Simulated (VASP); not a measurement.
# RuCl2 (C2/m) in VASP: a series of runs, part 2 of 2

VASP 6.6.1.

### Step 4. Single point, r2SCAN, collinear spin, random start

Contents of INCAR:

```
SYSTEM = RuCl2
PREC = Accurate
ENCUT = 520
EDIFF = 1E-7
ISMEAR = 0
SIGMA = 0.05
LREAL = .False.
LASPH = .True.
NELM = 60
ALGO = Normal
ISIF = 2
LWAVE = .False.
LCHARG = .True.
ISPIN = 2
MAGMOM = -0.6 0 0
LORBIT = 11
LMAXMIX = 4
METAGGA = R2SCAN
LMIXTAU = .True.
LELF = .True.
LVHAR = .True.
```

Contents of KPOINTS:

```
Automatic mesh
0
Gamma
  6 6 4
  0 0 0
```

Contents of POSCAR:

```
RuCl2
1.0
    3.1354005500     -1.9220629100      0.0000000000
    3.1354005500      1.9220629100      0.0000000000
   -0.0030868400      0.0000000000      4.4215722700
Ru Cl
1 2
Direct
    0.0000000000      0.0000000000      0.0000000000
    0.6879000000      0.6879000000      0.2889000000
    0.3121000000      0.3121000000      0.7111000000
```

Potentials or basis: VASP PAW PBE potentials, release 64 (Ru_pv, Cl).

On the command line:

```sh
$ cat potpaw_PBE.64/Ru_pv/POTCAR potpaw_PBE.64/Cl/POTCAR > POTCAR
$ mpirun -np 1 vasp_std > vasp.out
```

OUTCAR:

```text
SYSTEM = RuCl2
   PREC = Accurate
   ENCUT = 520
   EDIFF = 1E-7
   ISMEAR = 0
   LREAL = .False.
   LASPH = .True.
   NELM = 60
   ISIF = 2
   ISPIN = 2
   LORBIT = 11
   METAGGA = R2SCAN

 ion  position               nearest neighbor table
   1  0.000  0.000  0.000-   2 2.34   3 2.34   2 2.59   2 2.59   3 2.59   3 2.59
   2  0.688  0.688  0.289-   1 2.34   1 2.59   1 2.59
   3  0.312  0.312  0.711-   1 2.34   1 2.59   1 2.59

  LATTYP: Found a base centered monoclinic cell.
 ALAT       =     6.2708011000
 B/A-ratio  =     0.6130198931
 C/A-ratio  =     0.7051050220
 COS(beta)  =    -0.0006981316

  Lattice vectors:

 A1 = (   3.1354005500,  -1.9220629100,   0.0000000000)
 A2 = (   3.1354005500,   1.9220629100,   0.0000000000)
 A3 = (  -0.0030868400,   0.0000000000,   4.4215722700)

Analysis of symmetry for initial positions (statically):
[... 715 lines left out ...]
      5      -9.5580      1.00000
      6      -0.6042      1.00000
[... 493 lines left out ...]
     17      12.9389      0.00000
     18      13.8238      0.00000

 [... further k-points ...]

------------------------ aborting loop because EDIFF is reached ----------------------------------------

  FORCE on cell =-STRESS in cart. coord.  units (eV):
  Direction    XX          YY          ZZ          XY          YZ          ZX
  --------------------------------------------------------------------------------------
  -------------------------------------------------------------------------------------
  Total        0.4320112     -2.7783016      1.5689316      0.0000000      0.0000000     -2.2131678
  in kB       12.9878776    -83.5261801     47.1679772      0.0000000      0.0000000    -66.5361361
  external PRESSURE =      -7.7901084 kB  Pullay stress =       0.0000000 kB

 VOLUME and BASIS-vectors are now :
 -----------------------------------------------------------------------------
  energy-cutoff  :      520.00
  volume of cell :       53.29
      direct lattice vectors                 reciprocal lattice vectors
     3.135400550 -1.922062910  0.000000000     0.159469258 -0.260137167  0.000111331
     3.135400550  1.922062910  0.000000000     0.159469258  0.260137167  0.000111331
    -0.003086840  0.000000000  4.421572270     0.000000000  0.000000000  0.226163894

 POSITION                                       TOTAL-FORCE (eV/Angst)
 -----------------------------------------------------------------------------------
      0.00000      0.00000      0.00000         0.000000      0.000000      0.000000
      4.31279      0.00000      1.27739        -1.390369      0.000000     -2.137685
      1.95492      0.00000      3.14418         1.390369      0.000000      2.137685
 -----------------------------------------------------------------------------------
    total drift:                               -0.000000      0.000000      0.000000

  FREE ENERGIE OF THE ION-ELECTRON SYSTEM (eV)
  ---------------------------------------------------
  free  energy   TOTEN  =       -38.1672350174 eV

  energy  without entropy=      -38.1672350174  energy(sigma->0) =      -38.16723502

 total charge

# of ion       s       p       d       tot
------------------------------------------
    1        0.215   6.145   6.030  12.390
    2        1.618   3.496   0.000   5.114
    3        1.618   3.496   0.000   5.114
--------------------------------------------------
tot          3.450  13.137   6.030  22.618

 magnetization (x)

# of ion       s       p       d       tot
------------------------------------------
    1        0.000   0.000   0.000   0.000
    2       -0.000  -0.000   0.000  -0.000
    3       -0.000  -0.000   0.000  -0.000
--------------------------------------------------
tot          0.000  -0.000   0.000   0.000
```

Wall time 4.3 min (1 thread of Intel Xeon Platinum 8375C at 2.90GHz (Ice Lake), shared host); peak memory 0.24 GiB.

Results:

```yaml
Free_energy: -38.1672 eV
Pressure: -0.8 GPa
Largest_force: 2.550 eV/Å
Band_gap_on_the_k_mesh: 0.96 eV, indirect (least direct gap 1.00 eV)
Net_moment: 0.00 μB per cell
Valence_electrons_inside_the_program's_atomic_spheres: Ru 12.39; Cl 5.11
```

Forces in eV/Å, atoms in the order of the input:
```
Ru   0.000  0.000  0.000
Cl  -1.390  0.000 -2.138
Cl   1.390  0.000  2.138
```

Stress tensor (GPa, compression positive):
```
 1.30  0.00 -6.65
 0.00 -8.35  0.00
-6.65  0.00  4.72
```

Caveat: the PAW data sets were made with another functional, which shifts forces and pressure a little. A k mesh can miss the band edges.

### Step 5. Single point, r2SCAN, collinear spin, ferromagnetic start

Contents of INCAR:

```
SYSTEM = RuCl2
ALGO     = Normal         ! electronic algorithm
EDIFF    = 1E-6           ! SCF threshold, eV
ENCUT    = 520            ! plane-wave cutoff, eV
ISIF     = 2              ! what is computed and relaxed
ISMEAR   = 0              ! smearing method
ISPIN    = 2              ! spin polarisation
LASPH    = .True.         ! aspherical terms in the spheres
LCHARG   = .False.        ! write CHGCAR
LMAXMIX  = 4              ! l up to which the mixer works
LMIXTAU  = .True.       
LORBIT   = 11             ! projections on sites
LREAL    = .False.        ! projectors in reciprocal space
LWAVE    = .False.        ! write WAVECAR
MAGMOM   = 1 0 0          ! initial moments
METAGGA  = R2SCAN         ! meta-GGA
NBANDS   = 25             ! bands
NELM     = 60             ! most SCF steps
NUPDOWN  = 1              ! fixed moment
PREC     = Accurate       ! precision mode
SIGMA    = 0.05           ! smearing width, eV
```

Contents of KPOINTS:

```
k-points
0
Gamma
  6 6 4
  0 0 0
```

POSCAR is that of step 4.

On the command line:

```sh
$ cat potpaw_PBE.64/Ru_pv/POTCAR potpaw_PBE.64/Cl/POTCAR > POTCAR
$ mpirun -np 1 vasp_std > vasp.out
```

Wall time 5.5 min (1 thread of Intel Xeon Platinum 8375C at 2.90GHz (Ice Lake), shared host); peak memory 0.26 GiB.

Results (log left out):

```yaml
Free_energy: -37.7546 eV
Pressure: 2.4 GPa
Largest_force: 2.138 eV/Å
Net_moment: 1.00 μB per cell
Site_moments: Ru +0.89; Cl +0.02 μB
Valence_electrons_inside_the_program's_atomic_spheres: Ru 12.38; Cl 5.12
```

Forces in eV/Å, atoms in the order of the input:
```
Ru   0.000  0.000  0.000
Cl  -1.054  0.000 -1.860
Cl   1.054  0.000  1.860
```

Stress tensor (GPa, compression positive):
```
 1.66  0.00 -3.47
 0.00 -1.35  0.00
-3.47  0.00  6.85
```

Caveat: the PAW data sets were made with another functional, which shifts forces and pressure a little; the total moment is fixed, so each spin has its own Fermi level.

### Step 6. The runs side by side

| spin | fixed moment (μB) | k mesh | supercell matrix | gap on the mesh (eV) | pressure (GPa) | moment (μB) | largest force (eV/Å) |
| --- | --- | --- | --- | --- | --- | --- | --- |
| collinear, ferromagnetic start | - | 6 × 6 × 4 | - | 0.96 | -0.8 | 0.00 | 2.55 |
| collinear, antiferromagnetic start | - | 6 × 6 × 2 | [1, 0, 0, 0, 1, 0, 0, 0, 2] | 0.96 | -0.8 | 0.00 | 2.55 |
| collinear, random start | - | 6 × 6 × 4 | - | 0.96 | -0.8 | 0.00 | 2.55 |
| collinear, ferromagnetic start | 1 | 6 × 6 × 4 | - | - | 2.4 | 1.00 | 2.14 |

Alike in all rows: task single point; level r2SCAN; potentials or basis VASP PAW PBE potentials, release 64 (Ru_pv, Cl); cell as given; cutoff (eV) 520; smearing gaussian 0.05 eV.

On the cell as given the gap runs from 0.96 eV (r2SCAN) to 0.96 eV (r2SCAN); the meshes differ, which moves gaps too.

Caveats: the PAW data sets were made with another functional, which shifts forces and pressure a little; the total moment is fixed, so each spin has its own Fermi level (some runs).

Total energies depend on the potentials used, so only differences within one code and one set of settings carry meaning.
